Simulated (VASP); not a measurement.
# Ba2Zn2Si2H2Se (an interface model) in VASP: single point with revPBE

Aim: the single point of Ba2Zn2Si2H2Se (an interface model) with revPBE.

All numbers are computed with VASP 6.6.1; they aren't measurements. Logs are shortened: lines on timing, memory, paths and dates and some standing lists are left out, and cuts for length are marked.

## Step 1: The crystal as given

The cell holds a interface, 9 atoms: a = 4.318 Å, b = 4.355 Å, c = 13.484 Å, α = 88.23°, β = 90.18°, γ = 59.93°.

The cell was built by a generator and needn't be a form met in nature.

## Step 2: Single point, revPBE

Input file INCAR:

```
PREC = Accurate
ENCUT = 520
EDIFF = 1E-6
ISMEAR = 0
SIGMA = 0.0889
LREAL = False
LASPH = True
NELM = 100
ALGO = Fast
ISIF = 2
LWAVE = False
LCHARG = False
GGA = RE
NBANDS = 40
```

Input file KPOINTS:

```
Automatic mesh
0
Gamma
  5 5 2
  0.5 0 0
```

Input file POSCAR:

```
Ba2Zn2Si2H2Se
1.0
   -4.3182050000      0.0132550000      0.0068120000
   -2.1705810000      3.7752280000     -0.0669500000
    0.0213100000      0.2541600000    -13.4819200000
H Se Ba Si Zn
2 1 2 2 2
Direct
    0.4925050000      0.6467790000      0.8132220000
    0.1086630000      0.2850620000      0.9345350000
    0.7638810000      0.0509230000      0.8823870000
    0.8702250000      0.1294890000      0.4636670000
    0.8357660000      0.1300970000      0.0839530000
    0.4989590000      0.7768400000      0.2769920000
    0.2023830000      0.4069340000      0.6594360000
    0.4316020000      0.7989320000      0.6518840000
    0.2000190000      0.4452170000      0.2869340000
```

Potentials or basis: VASP PAW PBE potentials, release 64 (H, Se, Ba_sv, Si, Zn).

Launch:

```
$ cat potpaw_PBE.64/H/POTCAR potpaw_PBE.64/Se/POTCAR potpaw_PBE.64/Ba_sv/POTCAR potpaw_PBE.64/Si/POTCAR potpaw_PBE.64/Zn/POTCAR > POTCAR
$ mpirun -np 1 vasp_std > vasp.out
```

OUTCAR:

```text
PREC = Accurate
   ENCUT = 520
   EDIFF = 1E-6
   ISMEAR = 0
   LREAL = False
   LASPH = True
   NELM = 100
   ISIF = 2
   GGA = RE

 ion  position               nearest neighbor table
   1  0.493  0.647  0.813-
   2  0.109  0.285  0.935-   5 2.58
   3  0.764  0.051  0.882-   5 2.79
   4  0.870  0.129  0.464-   8 3.26   9 3.37   9 3.42   6 3.44   6 3.49   7 3.52   9 3.58   8 3.67
                             7 3.67   7 3.72   6 3.73   8 3.83
   5  0.836  0.130  0.084-   2 2.58   3 2.79   6 3.55   6 3.63   6 3.64   9 3.66   9 3.69   9 3.77

   6  0.499  0.777  0.277-   9 2.37   9 2.53   9 2.62   4 3.44   4 3.49   5 3.55   5 3.63   5 3.64
                             4 3.73
   7  0.202  0.407  0.659-   8 2.32   8 2.36   8 2.88   4 3.52   4 3.67   4 3.72
   8  0.432  0.799  0.652-   7 2.32   7 2.36   7 2.88   4 3.26   4 3.67   4 3.83
   9  0.200  0.445  0.287-   6 2.37   6 2.53   6 2.62   4 3.37   4 3.42   4 3.58   5 3.66   5 3.69
                             5 3.77

  LATTYP: Found a triclinic cell.
 ALAT       =     7.5140244726
 B/A-ratio  =     0.5746894666
 C/A-ratio  =     2.0885419933
 COS(alpha) =     0.0002595521
 COS(beta)  =     0.2573549616
 COS(gamma) =     0.8650865364

  Lattice vectors:

 A1 = (   6.4887860000,  -3.7884830000,   0.0601380000)
 A2 = (   4.3182050000,  -0.0132550000,  -0.0068120000)
 A3 = (   0.0016470000,  -7.7913610000,  13.6226320000)

Analysis of symmetry for initial positions (statically):
=====================================================================
 Subroutine PRICEL returns:
 Original cell was already a primitive cell.

 Routine SETGRP: Setting up the symmetry group for a
 triclinic supercell.

 Subroutine GETGRP returns: Found  1 space group operations
 (whereof  1 operations were pure point group operations)
 out of a pool of  2 trial point group operations.

The static configuration has the point symmetry C_1 .

Analysis of symmetry for dynamics (positions and initial velocities):
=====================================================================
 Subroutine PRICEL returns:
 Original cell was already a primitive cell.

 Routine SETGRP: Setting up the symmetry group for a
 triclinic supercell.

 Subroutine GETGRP returns: Found  1 space group operations
 (whereof  1 operations were pure point group operations)
 out of a pool of  2 trial point group operations.

The dynamic configuration has the point symmetry C_1 .

 Subroutine INISYM returns: Found  1 space group operations
 (whereof  1 operations are pure point group operations),
 and found     1 'primitive' translations

----------------------------------------------------------------------------------------

                                     Primitive cell

  volume of cell :     219.3194

  direct lattice vectors                    reciprocal lattice vectors
    -4.318205000  0.013255000  0.006812000    -0.231991840 -0.133435661 -0.002882212
    -2.170581000  3.775228000 -0.066950000     0.000822701  0.265446446  0.005005474
     0.021310000  0.254160000-13.481920000    -0.000121304 -0.001385604 -0.074199725

  length of vectors
     4.318230716  4.355255519 13.484332327     0.267644534  0.265494910  0.074212760

  position of ions in fractional coordinates (direct lattice)
     0.492505000  0.646779000  0.813222000
     0.108663000  0.285062000  0.934535000
     0.763881000  0.050923000  0.882387000
     0.870225000  0.129489000  0.463667000
     0.835766000  0.130097000  0.083953000
     0.498959000  0.776840000  0.276992000
     0.202383000  0.406934000  0.659436000
     0.431602000  0.798932000  0.651884000
     0.200019000  0.445217000  0.286934000

  ion indices of the primitive-cell ions
   primitive index   ion index
                 1           1
                 2           2
                 3           3
                 4           4
                 5           5
                 6           6
                 7           7
                 8           8
                 9           9

----------------------------------------------------------------------------------------

 KPOINTS: Automatic mesh

Automatic generation of k-mesh.
 Grid dimensions read from file:
 generate k-points for:    5    5    2

 Generating k-lattice:

  Cartesian coordinates                     Fractional coordinates (reciprocal lattice)
    -0.046398368 -0.026687132 -0.000576442     0.200000000  0.000000000  0.000000000
     0.000164540  0.053089289  0.001001095     0.000000000  0.200000000 -0.000000000
    -0.000060652 -0.000692802 -0.037099862     0.000000000 -0.000000000  0.500000000

  Length of vectors
     0.053528907  0.053098982  0.037106380

  Shift w.r.t. Gamma in fractional coordinates (k-lattice)
     0.500000000  0.000000000  0.000000000

 Subroutine IBZKPT returns following result:
 ===========================================

 Found     26 irreducible k-points:

 Following reciprocal coordinates:
            Coordinates               Weight
  0.100000  0.000000 -0.000000      2.000000
  0.300000  0.000000  0.000000      2.000000
  0.500000  0.000000 -0.000000      1.000000
  0.100000  0.200000  0.000000      2.000000
  0.300000  0.200000  0.000000      2.000000
  0.500000  0.200000  0.000000      2.000000
[... 16 lines left out ...]
  0.300000  0.400000  0.500000      2.000000
  0.500000  0.400000  0.500000      2.000000
 [... further k-points ...]
   k-points           NKPTS =     26   k-points in BZ     NKDIM =     26   number of bands    NBANDS=     40
   number of dos      NEDOS =    301   number of ions     NIONS =      9
   total plane-waves  NPLWV = 102400
   dimension x,y,z NGX =    32 NGY =   32 NGZ =  100
   dimension x,y,z NGXF=    64 NGYF=   64 NGZF=  200
   ions per type =               2   1   2   2   2
   NGX,Y,Z   is equivalent  to a cutoff of  12.32, 12.21, 12.33 a.u.
   NGXF,Y,Z  is equivalent  to a cutoff of  24.64, 24.43, 24.66 a.u.
 SYSTEM =  unknown system
   PREC   = accura    normal or accurate (medium, high low for compatibility)
   ISTART =      0    job   : 0-new  1-cont  2-samecut
   ICHARG =      2    charge: 1-file 2-atom 10-const
   ISPIN  =      1    spin polarized calculation?
   LNONCOLLINEAR =      F non collinear calculations
   LSORBIT =      F    spin-orbit coupling
   LASPH  =      T    aspherical Exc in radial PAW
   ENCUT  =  520.0 eV  38.22 Ry    6.18 a.u.   8.03  8.10 25.07*2*pi/ulx,y,z
   NELM   =    100;   NELMIN=  2; NELMDL= -5     # of ELM steps
   EDIFF  = 0.1E-05   stopping-criterion for ELM
   LREAL  =      F    real-space projection
   EDIFFG = 0.1E-04   stopping-criterion for IOM
   NSW    =      0    number of steps for IOM
   IBRION =     -1    ionic relax: 0-MD 1-quasi-New 2-CG
   NFREE  =      0    steps in history (QN), initial steepest desc. (CG)
   ISIF   =      2    stress and relaxation
   ISYM   =      2    0-nonsym 1-usesym 2-fastsym
   POTIM  = 0.5000    time-step for ionic-motion
   TEBEG  =    0.0;   TEEND  =   0.0 temperature during run
   PSTRESS=    0.0 pullay stress
   NELECT =      60.0000    total number of electrons
   NUPDOWN=      -1.0000    fix difference up-down
   EMIN   =  10.00;   EMAX   =-10.00  energy-range for DOS
   EFERMI =   0.00;   METHOD = LEGACY
   ISMEAR =     0;   SIGMA  =   0.09  broadening in eV -4-tet -1-fermi 0-gaus
   EFERMI_NEDOS =   21; number of points for ismear=-14 and -15
   IALGO  =     68    algorithm
   IMIX   =      4    mixing-type and parameters
     AMIX     =   0.40;   BMIX     =  1.00
     AMIX_MAG =   1.60;   BMIX_MAG =  1.00
  volume/ion in A,a.u.               =      24.37       164.45
  Fermi-wavevector in a.u.,A,eV,Ry     =   1.062754  2.008315 15.367058  1.129447
  Thomas-Fermi vector in A             =   2.198216
   LORBIT       =      0    0 simple, 1 ext, 2 COOP (PROOUT), +10 PAW based schemes
   GGA     = RE    functional components
   LHFCALC =     F    Hartree Fock is set to
   AEXX    =    0.0000 exact exchange contribution
   IVDW    =     0    specifies the selected vdW correction
   LEPSILON=     F    determine dielectric tensor
   LRPA    =     F    only Hartree local field effects (RPA)
 non-spin polarized calculation
 RMM-DIIS sequential band-by-band and
 Gauss-broadening in eV      SIGMA  =   0.09
  energy-cutoff  :      520.00
  volume of cell :      219.32
 maximum number of plane-waves:      5936
   NGX = 17   NGY = 17   NGZ = 51

 number of electron      59.9999981 magnetization

 Free energy of the ion-electron system (eV)
  ---------------------------------------------------
  ext. energy  EPLUGINS =         0.00000000
  ---------------------------------------------------
  free energy    TOTEN  =       -23.01295562 eV

  energy without entropy =      -22.98842121  energy(sigma->0) =      -23.00068841

 E-fermi :   2.2745     XC(G=0):  -8.7091

 val. band max:        2.2729615147   @ k =   0.3000   0.0000   0.0000
 cond. band min:       2.2772745621   @ k =  -0.1000   0.4000   0.5000
 fundamental gap:      0.0043130474
 Fermi energy:         2.2745276075

 k-point     1 :       0.1000    0.0000   -0.0000
  band No.  band energies     occupation
      1     -25.6531      2.00000
      2     -25.6104      2.00000
      3     -11.5375      2.00000
      4     -10.9617      2.00000
      5     -10.8416      2.00000
      6     -10.7855      2.00000
[... 32 lines left out ...]
     39       5.3969      0.00000
     40       5.4736      0.00000

 k-point     2 :       0.3000    0.0000    0.0000
  band No.  band energies     occupation
      1     -25.6293      2.00000
      2     -25.5857      2.00000
      3     -11.4435      2.00000
      4     -11.1160      2.00000
      5     -11.0474      2.00000
      6     -10.8658      2.00000
[... 32 lines left out ...]
     39       6.1169      0.00000
     40       6.4190      0.00000

 k-point     3 :       0.5000    0.0000   -0.0000
  band No.  band energies     occupation
      1     -25.6144      2.00000
      2     -25.5704      2.00000
      3     -11.3875      2.00000
      4     -11.2772      2.00000
      5     -11.2217      2.00000
      6     -10.9003      2.00000
[... 32 lines left out ...]
     39       6.5327      0.00000
     40       6.5796      0.00000

 k-point     4 :       0.1000    0.2000    0.0000
  band No.  band energies     occupation
      1     -25.6464      2.00000
      2     -25.6035      2.00000
      3     -11.5114      2.00000
      4     -10.9430      2.00000
      5     -10.9164      2.00000
      6     -10.8280      2.00000
[... 32 lines left out ...]
     39       5.6880      0.00000
     40       5.8002      0.00000
[... 772 lines left out ...]
     39       6.2114      0.00000
     40       6.5748      0.00000

 k-point    23 :       0.3000    0.4000    0.5000
  band No.  band energies     occupation
      1     -25.6232      2.00000
      2     -25.5797      2.00000
      3     -11.4305      2.00000
      4     -11.1359      2.00000
      5     -11.1041      2.00000
      6     -10.9115      2.00000
[... 32 lines left out ...]
     39       6.3194      0.00000
     40       6.8236      0.00000

 k-point    24 :       0.5000    0.4000    0.5000
  band No.  band energies     occupation
      1     -25.6156      2.00000
      2     -25.5718      2.00000
      3     -11.4163      2.00000
      4     -11.2034      2.00000
      5     -11.1799      2.00000
      6     -10.9401      2.00000
[... 32 lines left out ...]
     39       6.5882      0.00000
     40       6.8047      0.00000

 [... further k-points ...]

------------------------ aborting loop because EDIFF is reached ----------------------------------------

  FORCE on cell =-STRESS in cart. coord.  units (eV):
  Direction    XX          YY          ZZ          XY          YZ          ZX
  --------------------------------------------------------------------------------------
  -------------------------------------------------------------------------------------
  Total        0.0179704      0.5006276      1.5496909      0.3635341     -0.4123444     -0.0245804
  in kB        0.1312779      3.6571969     11.3208402      2.6556983     -3.0122684     -0.1795654
  external PRESSURE =       5.0364383 kB  Pullay stress =       0.0000000 kB

 VOLUME and BASIS-vectors are now :
 -----------------------------------------------------------------------------
  energy-cutoff  :      520.00
  volume of cell :      219.32
      direct lattice vectors                 reciprocal lattice vectors
    -4.318205000  0.013255000  0.006812000    -0.231991840 -0.133435661 -0.002882212
    -2.170581000  3.775228000 -0.066950000     0.000822701  0.265446446  0.005005474
     0.021310000  0.254160000-13.481920000    -0.000121304 -0.001385604 -0.074199725

 POSITION                                       TOTAL-FORCE (eV/Angst)
 -----------------------------------------------------------------------------------
     -3.51329      2.65495    -11.00374         0.115201     -0.526884      0.422508
     -1.06806      1.31514    -12.61767         0.216961     -0.347240      0.293638
     -3.39032      0.42664    -11.89448        -0.022074      0.515682      1.561276
     -4.02900      0.61823     -6.25386         0.314230     -0.092195     -0.261860
     -3.88961      0.52356     -1.13486        -0.168480      0.390036     -1.843029
     -3.83490      3.00976     -3.78299        -0.784797      0.196316      0.051294
     -1.74316      1.70655     -8.91633         0.494395      0.791705      0.422976
     -3.58400      3.18755     -8.83920        -0.869982     -0.825151     -1.023518
     -1.82399      1.75637     -3.89687         0.704546     -0.102269      0.376716
 -----------------------------------------------------------------------------------
    total drift:                               -0.001680     -0.001544      0.001964

  FREE ENERGIE OF THE ION-ELECTRON SYSTEM (eV)
  ---------------------------------------------------
  free  energy   TOTEN  =       -23.0129556204 eV

  energy  without entropy=      -22.9884212062  energy(sigma->0) =      -23.00068841
```

Wall time 3.1 min (1 thread of Intel Xeon Platinum 8488C (Sapphire Rapids), shared host); peak memory 0.46 GiB.

What came out:

```yaml
Free_energy: -23.0130 eV
Pressure: 0.5 GPa
Largest_force: 1.891 eV/Å
Band_gap_on_the_k_mesh: none (metal or under the smearing width)
```

Forces on the atoms (eV/Å):
```
H    0.115 -0.527  0.423
H    0.217 -0.347  0.294
Se  -0.022  0.516  1.561
Ba   0.314 -0.092 -0.262
Ba  -0.168  0.390 -1.843
Si  -0.785  0.196  0.051
Si   0.494  0.792  0.423
Zn  -0.870 -0.825 -1.024
Zn   0.705 -0.102  0.377
```

Stress tensor (GPa, compression positive):
```
 0.01  0.27 -0.02
 0.27  0.37 -0.30
-0.02 -0.30  1.13
```

Caveat: the PAW data sets were made with another functional, which shifts forces and pressure a little. The run has no spin-orbit coupling, so splittings on Ba are missing.
